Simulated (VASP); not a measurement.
Output of a VASP run:

**OUTCAR**
```
 ion  position               nearest neighbor table
   1  0.000  0.000  0.000-   2 2.80   2 2.80   2 2.80   2 2.80   2 2.80   2 2.80
   2  0.500  0.500  0.500-   1 2.80   1 2.80   1 2.80   1 2.80   1 2.80   1 2.80
  LATTYP: Found a face centered cubic cell.
 ALAT       =     5.6051956660
 Subroutine PRICEL returns:
 Original cell was already a primitive cell.
 Subroutine GETGRP returns: Found 48 space group operations
The static configuration has the point symmetry O_h .
The dynamic configuration has the point symmetry O_h .
 Subroutine INISYM returns: Found 48 space group operations
 Subroutine IBZKPT returns following result:
 Found     29 irreducible k-points:

 Following reciprocal coordinates:
            Coordinates               Weight
  0.000000  0.000000  0.000000      1.000000
  0.125000  0.000000  0.000000      8.000000
  0.250000  0.000000  0.000000      8.000000
  0.375000  0.000000  0.000000      8.000000
  0.500000  0.000000  0.000000      4.000000
  0.125000  0.125000  0.000000      6.000000
  0.250000  0.125000  0.000000     24.000000
  0.375000  0.125000  0.000000     24.000000
  0.500000  0.125000  0.000000     24.000000
 -0.375000  0.125000  0.000000     24.000000
 -0.250000  0.125000  0.000000     24.000000
 -0.125000  0.125000  0.000000     12.000000
  0.250000  0.250000  0.000000      6.000000
  0.375000  0.250000  0.000000     24.000000
  0.500000  0.250000  0.000000     24.000000
 -0.375000  0.250000  0.000000     24.000000
 -0.250000  0.250000  0.000000     12.000000
  0.375000  0.375000  0.000000      6.000000
  0.500000  0.375000  0.000000     24.000000
 -0.375000  0.375000  0.000000     12.000000
  0.500000  0.500000  0.000000      3.000000
  0.375000  0.250000  0.125000     24.000000
  0.500000  0.250000  0.125000     48.000000
 -0.375000  0.250000  0.125000     24.000000
  0.500000  0.375000  0.125000     24.000000
 -0.375000  0.375000  0.125000     48.000000
 -0.250000  0.375000  0.125000     24.000000
 -0.375000  0.500000  0.125000     12.000000
 -0.250000  0.500000  0.250000      6.000000
   k-points           NKPTS =     29   k-points in BZ     NKDIM =     29   number of bands    NBANDS=      8
   number of dos      NEDOS =    301   number of ions     NIONS =      2
   total plane-waves  NPLWV =  27000
   dimension x,y,z NGX =    30 NGY =   30 NGZ =   30
   dimension x,y,z NGXF=    60 NGYF=   60 NGZF=   60
   ions per type =               1   1
   PREC   = accura    normal or accurate (medium, high low for compatibility)
   ISTART =      0    job   : 0-new  1-cont  2-samecut
   ICHARG =      2    charge: 1-file 2-atom 10-const
   ISPIN  =      1    spin polarized calculation?
   LNONCOLLINEAR =      F non collinear calculations
   LSORBIT =      F    spin-orbit coupling
   INIWAV =      1    electr: 0-lowe 1-rand  2-diag
   ENCUT  =  520.0 eV  38.22 Ry    6.18 a.u.   7.37  7.37  7.37*2*pi/ulx,y,z
   NELM   =    100;   NELMIN=  2; NELMDL= -5     # of ELM steps
   EDIFF  = 0.1E-06   stopping-criterion for ELM
   LREAL  =      F    real-space projection
   NLSPLINE    = F    spline interpolate recip. space projectors
   LMAXMIX     =    4 max onsite mixed and CHGCAR
   VOSKOWN=      0    Vosko Wilk Nusair interpolation
   EDIFFG = 0.1E-05   stopping-criterion for IOM
   NSW    =      0    number of steps for IOM
   NBLOCK =      1;   KBLOCK =      1    inner block; outer block
   IBRION =     -1    ionic relax: 0-MD 1-quasi-New 2-CG
   NFREE  =      0    steps in history (QN), initial steepest desc. (CG)
   ISIF   =      2    stress and relaxation
   ISYM   =      2    0-nonsym 1-usesym 2-fastsym
   TEIN   =    0.0    initial temperature
   TEBEG  =    0.0;   TEEND  =   0.0 temperature during run
   SMASS  =  -3.00    Nose mass-parameter (am)
   PSTRESS=    0.0 pullay stress
   NELECT =       8.0000    total number of electrons
   EFERMI =   0.00;   METHOD = LEGACY
   ISMEAR =     0;   SIGMA  =   0.05  broadening in eV -4-tet -1-fermi 0-gaus
   IALGO  =     38    algorithm
...
```

File OSZICAR:
```
       N       E                     dE             d eps       ncg     rms          rms(c)
DAV:   1     0.328359641604E+02    0.32836E+02   -0.34335E+03   464   0.796E+02
DAV:   2    -0.271016265613E+01   -0.35546E+02   -0.34003E+02   592   0.105E+02
DAV:   3    -0.437737935235E+01   -0.16672E+01   -0.16672E+01   512   0.310E+01
DAV:   4    -0.438632722249E+01   -0.89479E-02   -0.89479E-02   728   0.263E+00
DAV:   5    -0.438635506800E+01   -0.27846E-04   -0.27845E-04   560   0.921E-02    0.295E+00
DAV:   6    -0.397058127346E+01    0.41577E+00   -0.11610E+00   504   0.517E+00    0.161E+00
DAV:   7    -0.394199495084E+01    0.28586E-01   -0.32846E-01   600   0.326E+00    0.926E-01
DAV:   8    -0.395087639713E+01   -0.88814E-02   -0.25765E-02   496   0.182E+00    0.270E-01
DAV:   9    -0.395074849793E+01    0.12790E-03   -0.25148E-04   656   0.117E-01    0.162E-01
DAV:  10    -0.395093276655E+01   -0.18427E-03   -0.76074E-04   480   0.266E-01    0.461E-02
DAV:  11    -0.395091951669E+01    0.13250E-04   -0.76600E-05   544   0.510E-02    0.177E-02
DAV:  12    -0.395092115858E+01   -0.16419E-05   -0.84220E-06   536   0.229E-02    0.137E-03
DAV:  13    -0.395092144911E+01   -0.29053E-06   -0.28557E-07   536   0.734E-03    0.900E-04
DAV:  14    -0.395092142665E+01    0.22461E-07   -0.22860E-08   296   0.161E-03
   1 F= -.39509214E+01 E0= -.39509214E+01  d E =-.403404E-11
```

OUTCAR:
```
------------------------ aborting loop because EDIFF is reached ----------------------------------------
  FORCE on cell =-STRESS in cart. coord.  units (eV):
  Direction    XX          YY          ZZ          XY          YZ          ZX
  --------------------------------------------------------------------------------------
  Total        0.0059258      0.0059258      0.0059258     -0.0000000     -0.0000000      0.0000000
  in kB        0.2156477      0.2156477      0.2156477     -0.0000000     -0.0000000      0.0000000
  external PRESSURE =       0.2156477 kB  Pullay stress =       0.0000000 kB
  volume of cell :       44.03
      direct lattice vectors                 reciprocal lattice vectors
     0.000000000  2.802597833  2.802597833    -0.178405904  0.178405904  0.178405904
     2.802597833  0.000000000  2.802597833     0.178405904 -0.178405904  0.178405904
     2.802597833  2.802597833  0.000000000     0.178405904  0.178405904 -0.178405904
 POSITION                                       TOTAL-FORCE (eV/Angst)
 -----------------------------------------------------------------------------------
      0.00000      0.00000      0.00000         0.000000      0.000000      0.000000
      2.80260      2.80260      2.80260        -0.000000     -0.000000     -0.000000
 -----------------------------------------------------------------------------------
    total drift:                               -0.000000     -0.000000      0.000000
  FREE ENERGIE OF THE ION-ELECTRON SYSTEM (eV)
  ---------------------------------------------------
  free  energy   TOTEN  =        -3.9509214266 eV

  energy  without entropy=       -3.9509214266  energy(sigma->0) =       -3.95092143
```
(Selected blocks of OUTCAR.)

**POSCAR**
```
MgSe
1
    0.0000000000     2.8025978330     2.8025978330
    2.8025978330     0.0000000000     2.8025978330
    2.8025978330     2.8025978330     0.0000000000
Mg Se
1 1
Direct
  0.0000000000   0.0000000000   0.0000000000
  0.5000000000   0.5000000000   0.5000000000
```

Question: Reconstruct the remaining input files.

Answer: Several could match; the one computed here: the input of the run itself, vdW-DF2, plane waves, VASP's PBE PAW potentials (set 64).

File KPOINTS:
```
K-points
0
G
  8 8 8
```

INCAR:
```
SYSTEM = MgSe
PREC = Accurate
ENCUT = 520
EDIFF = 1E-7
NELM = 100
ALGO = Normal
LREAL = .FALSE.
LASPH = .TRUE.
ISMEAR = 0
SIGMA = 0.05
GGA = ML
ZAB_VDW = -1.8867
LUSE_VDW = .TRUE.
AGGAC = 0.0
LMAXMIX = 4
LWAVE = .FALSE.
LCHARG = .FALSE.
ISIF = 2
```

POTCAR, in this order: Mg Se (PBE.64 set). Program: vasp_std.

The compound is MgSe in the rock salt structure. It was relaxed first, which changed the volume by +8 %.
